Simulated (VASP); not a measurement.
# PbI$_{2}$ (space group P6_3mc): computed properties

Calculation: r2SCAN meta-GGA, VASP's PBE PAW potentials (set 64) (plane waves; VASP 6.6.1).

```yaml
space_group: P6_3mc (186)
cell: a = b = 4.615 Å, c = 14.553 Å, α = β = 90.00°, γ = 120.00°
volume_per_atom: 44.74 Å^3/atom
band gap (over mesh and band path): 2.74 eV
smallest direct gap (over mesh and band path): 2.74 eV
band_edge_character: direct, Γ to Γ
density: 5.70 g/cm³
```

```
CELL_PARAMETERS angstrom
      4.61523     0.00000     0.00000
     -2.30761     3.99691     0.00000
      0.00000     0.00000    14.55332
ATOMIC_POSITIONS crystal
  Pb 0.66667 0.33333 0.50005
  Pb 0.33333 0.66667 0.00005
  I  0.66667 0.33333 0.87133
  I  0.33333 0.66667 0.37133
  I  0.00000 0.00000 0.12862
  I  0.00000 0.00000 0.62862
```

Unless said otherwise, spin-orbit coupling is left out, though it shifts the bands of the heavy elements here.

The structure comes from a computed database's PbI2 entry (P6_3mc); how it stands against other phases isn't given here. It was relaxed first. Symmetry was kept, so distortions that lower it aren't found.
